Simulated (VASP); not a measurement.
Computed with HSE06 screened hybrid, VASP's PBE PAW potentials (set 64) (plane waves; VASP 6.6.1).

Input for VASP

**KPOINTS**
```
Automatic mesh
0
Gamma
1 1 1
0 0 0
```

**INCAR**
```
! general
SYSTEM   = Ga36N35
PREC     = Normal
ENCUT    = 400   ! plane-wave cut-off (eV)
LREAL    = Auto
LASPH    = .TRUE.   ! aspherical one-centre terms
ISYM     = 0

! electronic loop
EDIFF    = 1E-5   ! SCF stop (eV)
NELM     = 50   ! most electronic steps
NELMIN   = 4
ALGO     = Normal   ! blocked Davidson
LMAXMIX  = 4

! smearing
ISMEAR   = 0
SIGMA    = 0.05   ! width (eV)

! functional
GGA      = PE   ! PBE
LHFCALC  = .TRUE.
AEXX     = 0.25
HFSCREEN = 0.2
PRECFOCK = Fast

! spin
ISPIN    = 2   ! spin-polarised
NUPDOWN  = 1

! ions
ISIF     = 0

! output
LWAVE    = .FALSE.
LCHARG   = .FALSE.
LORBIT   = 10
```

### POSCAR
```
Ga36N35
1
    9.7351913568     0.0000000000     0.0000000000
   -4.8675956784     8.4309217911     0.0000000000
    0.0000000000     0.0000000000    10.5595626730
Ga N
36 35
Direct
  0.2207828108   0.1108457957   0.2491417942
  0.1099434808   0.2218647242   0.5011181499
  0.2221506818   0.1115295233   0.7498820362
  0.1110347225   0.2222338521   0.9995460091
  0.2205117103   0.4437464613   0.2491665142
  0.1119065500   0.5570573545   0.5012129048
  0.2217480899   0.4440790312   0.7501866051
  0.1111510674   0.5559092668   0.9995235322
  0.2223029334   0.7780843656   0.2494233789
  0.1121684175   0.8887862067   0.5010492240
  0.2224702719   0.7780056372   0.7506607781
  0.1112838556   0.8889311196   0.9995784096
  0.5565576115   0.1107177275   0.2491210610
  0.4440062558   0.2210664926   0.4999146564
  0.5562649871   0.1115925784   0.7499559541
  0.4444487971   0.2222250622   0.9994492862
  0.5554154992   0.4446201037   0.2425595688
  0.4432594214   0.5568904499   0.5005794146
  0.5555739148   0.4446194238   0.7511010579
  0.4442135578   0.5556915883   0.9995141689
  0.5563975519   0.7792707962   0.2491815130
  0.4433754198   0.8886926323   0.5011004632
  0.5561039352   0.7784108799   0.7501868396
  0.4442678799   0.8889177636   0.9995876454
  0.8887689679   0.1111169171   0.2492636077
  0.7786833627   0.2218654835   0.5011822456
  0.8889954358   0.1112073638   0.7506323468
  0.7778848515   0.2223249154   0.9994919517
  0.8893184195   0.4437599639   0.2492895128
  0.7803230433   0.5568382920   0.5006843108
  0.8889315505   0.4440421325   0.7501564559
  0.7780342754   0.5559477287   0.9995619391
  0.8894358139   0.7794030346   0.2493521444
  0.7783956038   0.8900290324   0.5012219143
  0.8891592360   0.7784646525   0.7498872799
  0.7777950694   0.8888521670   0.9995061830
  0.2231741195   0.1127598499   0.4379734407
  0.1109108679   0.2223381444   0.1878515121
  0.2231068306   0.1116058568   0.9381868022
  0.1111410759   0.2223618598   0.6885737816
  0.2229066491   0.4440954952   0.4379570234
  0.1109587999   0.5557900132   0.1880547412
  0.2228179109   0.4449990815   0.9383764048
  0.1112087745   0.5557480627   0.6885939842
  0.2223511102   0.7780044583   0.4379476000
  0.1110666881   0.8891264051   0.1881183568
  0.2222719850   0.7779125179   0.9384118191
  0.1114613877   0.8892272798   0.6884478335
  0.5564235289   0.1127435036   0.4379323907
  0.4446855573   0.2226777662   0.1900785333
  0.5552224431   0.1115942176   0.9382263271
  0.4452231514   0.2237149827   0.6867853604
  0.4442797781   0.5554597598   0.1900709955
  0.5556532416   0.4447399027   0.9391813187
  0.4449145231   0.5552080242   0.6871826365
  0.5561406713   0.7772464170   0.4380385013
  0.4445503192   0.8890660176   0.1880412476
  0.5550418636   0.7770505122   0.9384063709
  0.4447451209   0.8892724936   0.6884992107
  0.8888589790   0.1110360767   0.4378576023
  0.7778708017   0.2224323962   0.1878884439
  0.8888055562   0.1110229401   0.9383487575
  0.7780060561   0.2223515992   0.6885932809
  0.8878588618   0.4441577938   0.4380895984
  0.7774064345   0.5556439426   0.1901977972
  0.8885588159   0.4450582474   0.9383123991
  0.7767900221   0.5551022576   0.6872011113
  0.8878074747   0.7771857632   0.4381738708
  0.7777483177   0.8889553161   0.1879070848
  0.8886942051   0.7771309722   0.9381175460
  0.7778760243   0.8890685530   0.6886174580
```

POTCAR, in this order: Ga N (PBE.64 set). Program: vasp_gam. Read from the step before: WAVECAR. The INCAR's line for the spin-polarised start is left out here.

The run wrote:

File OUTCAR:
```
 ion  position               nearest neighbor table
   1  0.221  0.111  0.249-  38 1.98  46 1.98  50 1.99  37 1.99  33 3.23   4 3.23  12 3.23  25 3.23
                            16 3.24   5 3.24   9 3.25  14 3.25   2 3.25  10 3.25  17 3.25  13 3.27
   2  0.110  0.222  0.501-  40 1.98  60 1.98  41 1.99  37 1.99  26 3.22  27 3.23   3 3.23  34 3.23
                             7 3.23  25 3.25   5 3.25   1 3.25  18 3.25  10 3.25   6 3.25  14 3.26
   3  0.222  0.112  0.750-  40 1.98  48 1.98  39 1.99  52 2.00   2 3.23  10 3.23   4 3.23  16 3.23
                            14 3.24  12 3.24   7 3.24  27 3.24  35 3.24  19 3.24  11 3.25  15 3.25
   4  0.111  0.222  1.000-  62 1.98  43 1.99  39 1.99  38 1.99  27 3.23   1 3.23   7 3.23   5 3.23
                             3 3.23  25 3.23  28 3.24  36 3.24  20 3.24  16 3.25  12 3.25   8 3.25
   5  0.221  0.444  0.249-  38 1.98  42 1.98  53 1.99  41 1.99  29 3.22   4 3.23   8 3.23  25 3.23
                            20 3.24   1 3.24   9 3.25  18 3.25   2 3.25   6 3.25  17 3.26  21 3.27
   6  0.112  0.557  0.501-  44 1.98  45 1.98  41 2.00  64 2.00  11 3.23  18 3.23  30 3.23  22 3.23
                            10 3.23   7 3.23  31 3.23   9 3.25   5 3.25  26 3.25   2 3.25  29 3.26
   7  0.222  0.444  0.750-  40 1.98  44 1.98  43 1.99  55 2.00   2 3.23   4 3.23  18 3.23   6 3.23
                             8 3.23  20 3.23   3 3.24  31 3.24  27 3.24  19 3.25  11 3.25  23 3.25
   8  0.111  0.556  1.000-  47 1.98  43 1.98  66 1.98  42 1.99  11 3.23   5 3.23  31 3.23   7 3.23
                            29 3.23   9 3.24  12 3.24  24 3.24  32 3.24  20 3.24  28 3.25   4 3.25
   9  0.222  0.778  0.249-  46 1.98  57 1.98  42 1.98  45 1.99  12 3.23  24 3.23   8 3.24  10 3.24
                            22 3.25   5 3.25  13 3.25  21 3.25   6 3.25   1 3.25  33 3.25  29 3.25
  10  0.112  0.889  0.501-  45 1.98  48 1.98  37 2.00  68 2.00  22 3.22   6 3.23  11 3.23   3 3.23
                            35 3.23  30 3.23  14 3.23   9 3.24   1 3.25   2 3.25  33 3.25  34 3.26
  11  0.222  0.778  0.751-  47 1.98  44 1.99  48 1.99  59 1.99  24 3.23   6 3.23   8 3.23  22 3.23
                            12 3.23  10 3.23  23 3.25  35 3.25   7 3.25   3 3.25  15 3.25  31 3.25
  12  0.111  0.889  1.000-  47 1.98  70 1.99  39 1.99  46 1.99  11 3.23   1 3.23  33 3.23  35 3.23
                             9 3.23   3 3.24   8 3.24  24 3.24  32 3.24  16 3.24   4 3.25  36 3.25
  13  0.557  0.111  0.249-  61 1.97  57 1.98  50 1.99  49 1.99  21 3.23  28 3.23  24 3.23  25 3.23
                            29 3.24  16 3.24   9 3.25  14 3.25  22 3.25  26 3.25  17 3.26   1 3.27
  14  0.444  0.221  0.500-  49 1.97  52 1.97  37 1.97  22 3.23  10 3.23   3 3.24  15 3.24  13 3.25
                             1 3.25  19 3.25  26 3.25   2 3.26  30 3.27  18 3.27  17 3.31
  15  0.556  0.112  0.750-  63 1.98  59 1.98  51 1.99  52 2.00  26 3.23  28 3.23  22 3.23  16 3.23
                            14 3.24  24 3.24  31 3.24  27 3.24  23 3.24  19 3.25  11 3.25   3 3.25
  16  0.444  0.222  0.999-  39 1.98  51 1.98  54 1.98  50 2.01  17 3.18  19 3.22   3 3.23  15 3.23
                            13 3.24   1 3.24  24 3.24  12 3.24  28 3.25   4 3.25  20 3.25  32 3.25
  17  0.555  0.445  0.243-  50 1.95  65 1.95  53 1.95  20 3.18  16 3.18  32 3.18  21 3.25   1 3.25
                            29 3.26  33 3.26   5 3.26  13 3.26  14 3.31  18 3.32  30 3.32
  18  0.443  0.557  0.501-  55 1.97  56 1.97  41 1.97   6 3.23  22 3.23   7 3.23  23 3.23  21 3.25
                             5 3.25  34 3.25  19 3.25   2 3.25  14 3.27  30 3.28  17 3.32
  19  0.556  0.445  0.751-  52 1.98  67 1.98  55 1.98  54 1.99  16 3.22  20 3.22  32 3.23   3 3.24
                            15 3.25  23 3.25   7 3.25  31 3.25  35 3.25  30 3.25  18 3.25  14 3.25
  20  0.444  0.556  1.000-  58 1.97  43 1.98  54 1.98  53 2.01  17 3.18  19 3.22   7 3.23  23 3.23
                            21 3.24   5 3.24   8 3.24  24 3.24   4 3.24  36 3.25  16 3.25  32 3.25
  21  0.556  0.779  0.249-  69 1.98  57 1.98  53 1.99  56 1.99  13 3.23  36 3.23  24 3.23  25 3.23
                            20 3.24  33 3.24   9 3.25  18 3.25  34 3.25  17 3.25  22 3.25   5 3.27
  22  0.443  0.889  0.501-  59 1.98  45 1.98  49 2.00  56 2.00  10 3.22  11 3.23   6 3.23  18 3.23
                            15 3.23  14 3.23  23 3.23   9 3.25  13 3.25  26 3.25  21 3.25  34 3.26
  23  0.556  0.778  0.750-  71 1.98  59 1.98  58 1.99  55 2.00  34 3.23  36 3.23  18 3.23  24 3.23
                            22 3.23  20 3.23  27 3.24  35 3.24  15 3.24  11 3.25  19 3.25   7 3.25
  24  0.444  0.889  1.000-  47 1.98  58 1.99  51 1.99  57 1.99  11 3.23  13 3.23  21 3.23  23 3.23
                             9 3.23  15 3.24  12 3.24   8 3.24  20 3.24  16 3.24  28 3.25  36 3.25
  25  0.889  0.111  0.249-  69 1.98  38 1.98  61 1.98  60 1.99  13 3.23  33 3.23  21 3.23   1 3.23
                             5 3.23  28 3.23   4 3.23  36 3.24  29 3.24  26 3.25   2 3.25  34 3.25
  26  0.779  0.222  0.501-  63 1.98  60 1.98  64 1.99  49 1.99   2 3.22  27 3.23  15 3.23  31 3.23
                            34 3.23  25 3.25  29 3.25  30 3.25   6 3.25  22 3.25  14 3.25  13 3.25
  27  0.889  0.111  0.751-  62 1.98  71 1.98  63 1.98  40 1.98  26 3.23   2 3.23   4 3.23  34 3.23
                            28 3.23  36 3.23   7 3.24  35 3.24  23 3.24  31 3.24  15 3.24   3 3.24
  28  0.778  0.222  0.999-  62 1.98  51 1.99  66 1.99  61 1.99  27 3.23  31 3.23  13 3.23  15 3.23
                            29 3.23  25 3.23   4 3.24  16 3.25   8 3.25  36 3.25  24 3.25  32 3.25
  29  0.889  0.444  0.249-  61 1.98  42 1.98  65 1.99  64 1.99   5 3.22  28 3.23   8 3.23  25 3.24
                            13 3.24  32 3.24   9 3.25  30 3.25  26 3.25   6 3.26  17 3.26  33 3.27
  30  0.780  0.557  0.501-  67 1.97  64 1.97  68 1.97   6 3.23  35 3.23  31 3.23  10 3.23  29 3.25
                            33 3.25  26 3.25  34 3.25  19 3.25  14 3.27  18 3.28  17 3.32
  31  0.889  0.444  0.750-  63 1.98  44 1.98  66 1.99  67 2.00  26 3.23  30 3.23  28 3.23   8 3.23
                             6 3.23  32 3.23  15 3.24   7 3.24  27 3.24  19 3.25  11 3.25  35 3.25
  32  0.778  0.556  1.000-  70 1.97  66 1.98  54 1.98  65 2.01  17 3.18  19 3.23  31 3.23  35 3.24
                            29 3.24  33 3.24  36 3.24  12 3.24   8 3.24  28 3.25  16 3.25  20 3.25
  33  0.889  0.779  0.249-  69 1.97  46 1.98  65 1.99  68 1.99   1 3.23  36 3.23  25 3.23  12 3.23
                            32 3.24  21 3.24   9 3.25  30 3.25  34 3.25  10 3.25  17 3.26  29 3.27
  34  0.778  0.890  0.501-  71 1.98  60 1.98  68 1.99  56 1.99  35 3.23  27 3.23  23 3.23   2 3.23
                            26 3.23  25 3.25  33 3.25  18 3.25  30 3.25  21 3.25  22 3.26  10 3.26
  35  0.889  0.778  0.750-  71 1.98  48 1.98  70 1.99  67 2.00  34 3.23  30 3.23  10 3.23  36 3.23
                            12 3.23  32 3.24  27 3.24   3 3.24  23 3.24  11 3.25  19 3.25  31 3.25
  36  0.778  0.889  1.000-  62 1.98  70 1.99  58 1.99  69 1.99  27 3.23  23 3.23  33 3.23  21 3.23
                            35 3.23  25 3.24  32 3.24   4 3.24  20 3.25  28 3.25  12 3.25  24 3.25
  37  0.223  0.113  0.438-  14 1.97   2 1.99   1 1.99  10 2.00
  38  0.111  0.222  0.188-   1 1.98   5 1.98  25 1.98   4 1.99
...
```

**OSZICAR**
```
       N       E                     dE             d eps       ncg     rms          rms(c)
DAV:   1    -0.514428702235E+03   -0.51443E+03   -0.22223E+01   720   0.124E+01    0.946E+00
DAV:   2    -0.514588141667E+03   -0.15944E+00   -0.72359E-01   832   0.143E+00    0.647E+00
DAV:   3    -0.514538306689E+03    0.49835E-01   -0.21087E-02   816   0.360E-01    0.377E+00
DAV:   4    -0.514518008986E+03    0.20298E-01   -0.16013E-02   800   0.234E-01    0.213E+00
DAV:   5    -0.514512011697E+03    0.59973E-02   -0.41345E-03   840   0.123E-01    0.118E+00
DAV:   6    -0.514509796454E+03    0.22152E-02   -0.85738E-04   840   0.688E-02    0.656E-01
DAV:   7    -0.514509046556E+03    0.74990E-03   -0.35800E-04   824   0.468E-02    0.363E-01
DAV:   8    -0.514508805930E+03    0.24063E-03   -0.10862E-04   832   0.253E-02    0.201E-01
DAV:   9    -0.514508729803E+03    0.76127E-04   -0.35219E-05   640   0.138E-02    0.111E-01
DAV:  10    -0.514508708610E+03    0.21193E-04   -0.15042E-05   412   0.917E-03    0.605E-02
DAV:  11    -0.514508704419E+03    0.41904E-05   -0.63708E-06   448   0.493E-03
   1 F= -.51450870E+03 E0= -.51450870E+03  d E =-.151993E-14  mag=     1.0000
```

File OUTCAR:
```
------------------------ aborting loop because EDIFF is reached ----------------------------------------
  volume of cell :      866.69
      direct lattice vectors                 reciprocal lattice vectors
     9.735191357  0.000000000  0.000000000     0.102720117  0.059305496  0.000000000
    -4.867595678  8.430921791  0.000000000     0.000000000  0.118610992  0.000000000
     0.000000000  0.000000000 10.559562673     0.000000000  0.000000000  0.094700892
  FREE ENERGIE OF THE ION-ELECTRON SYSTEM (eV)
  ---------------------------------------------------
  free  energy   TOTEN  =      -514.5087044194 eV

  energy  without entropy=     -514.5087044194  energy(sigma->0) =     -514.50870442

  exchange ACFDT corr.  =         0.00000000  see jH, gK, PRB 81, 115126

 total charge

# of ion       s       p       d       tot
------------------------------------------
    1        1.018   1.390   0.383   2.791
    2        1.018   1.389   0.381   2.788
    3        1.017   1.384   0.379   2.780
    4        1.017   1.388   0.381   2.785
    5        1.018   1.391   0.383   2.792
    6        1.023   1.372   0.369   2.764
    7        1.018   1.385   0.379   2.782
    8        1.017   1.390   0.382   2.789
    9        1.018   1.388   0.381   2.788
   10        1.023   1.372   0.369   2.763
   11        1.018   1.390   0.382   2.791
   12        1.017   1.388   0.381   2.785
   13        1.018   1.391   0.383   2.793
   14        1.048   1.256   0.293   2.597
   15        1.017   1.384   0.379   2.780
   16        1.017   1.387   0.381   2.785
   17        1.040   1.283   0.319   2.642
   18        1.049   1.259   0.294   2.602
   19        1.022   1.389   0.383   2.795
   20        1.017   1.388   0.382   2.787
   21        1.018   1.391   0.383   2.792
   22        1.022   1.371   0.369   2.762
   23        1.018   1.384   0.379   2.780
   24        1.017   1.389   0.381   2.787
   25        1.018   1.391   0.382   2.792
   26        1.018   1.389   0.382   2.789
   27        1.018   1.395   0.383   2.796
   28        1.017   1.388   0.381   2.785
   29        1.018   1.391   0.383   2.792
   30        1.049   1.260   0.295   2.604
   31        1.018   1.385   0.379   2.782
   32        1.017   1.387   0.382   2.786
   33        1.018   1.391   0.383   2.792
   34        1.018   1.390   0.382   2.790
   35        1.017   1.384   0.379   2.780
   36        1.017   1.388   0.381   2.786
   37        1.242   2.426   0.000   3.669
   38        1.236   2.452   0.000   3.688
   39        1.236   2.448   0.000   3.684
   40        1.236   2.452   0.000   3.688
   41        1.242   2.427   0.000   3.669
   42        1.236   2.450   0.000   3.686
   43        1.236   2.449   0.000   3.685
   44        1.237   2.449   0.000   3.686
   45        1.237   2.449   0.000   3.686
   46        1.236   2.450   0.000   3.686
   47        1.235   2.452   0.000   3.688
   48        1.236   2.449   0.000   3.685
   49        1.242   2.426   0.000   3.669
   50        1.239   2.441   0.000   3.680
   51        1.236   2.448   0.000   3.684
   52        1.236   2.442   0.000   3.678
   53        1.239   2.442   0.000   3.681
   54        1.237   2.450   0.000   3.687
   55        1.236   2.442   0.000   3.678
   56        1.242   2.426   0.000   3.669
   57        1.236   2.450   0.000   3.686
   58        1.236   2.449   0.000   3.685
   59        1.237   2.449   0.000   3.685
   60        1.236   2.449   0.000   3.685
   61        1.236   2.452   0.000   3.688
   62        1.235   2.451   0.000   3.687
   63        1.236   2.452   0.000   3.688
   64        1.242   2.427   0.000   3.669
   65        1.239   2.442   0.000   3.680
   66        1.236   2.449   0.000   3.685
   67        1.236   2.442   0.000   3.679
   68        1.242   2.426   0.000   3.669
   69        1.236   2.452   0.000   3.688
   70        1.236   2.449   0.000   3.685
   71        1.236   2.452   0.000   3.688
--------------------------------------------------
tot         80.082 134.996  13.367 228.446

 magnetization (x)

# of ion       s       p       d       tot
------------------------------------------
    1        0.011  -0.000  -0.000   0.010
    2        0.010  -0.000  -0.000   0.010
    3        0.007  -0.001  -0.000   0.006
    4        0.008  -0.001  -0.000   0.007
    5        0.011  -0.000  -0.000   0.010
    6        0.003   0.000  -0.000   0.003
    7        0.007  -0.001  -0.000   0.006
    8        0.009  -0.001  -0.000   0.007
    9        0.011  -0.000  -0.000   0.010
   10        0.003   0.000  -0.000   0.003
   11        0.009  -0.001  -0.000   0.007
   12        0.009  -0.001  -0.000   0.007
   13        0.011  -0.000  -0.000   0.010
   14        0.000   0.012   0.000   0.013
...
```
(Selected blocks of OUTCAR.)

The supercell is sampled at Γ alone, which is coarse: total energies, pressure and levels can be off, energies of defects by several tenths of an eV. The run has a spin-polarised start.

The cell is a supercell of wurtzite GaN with one nitrogen atom removed, a neutral nitrogen vacancy. The cell's shape comes from a PBE relaxation.
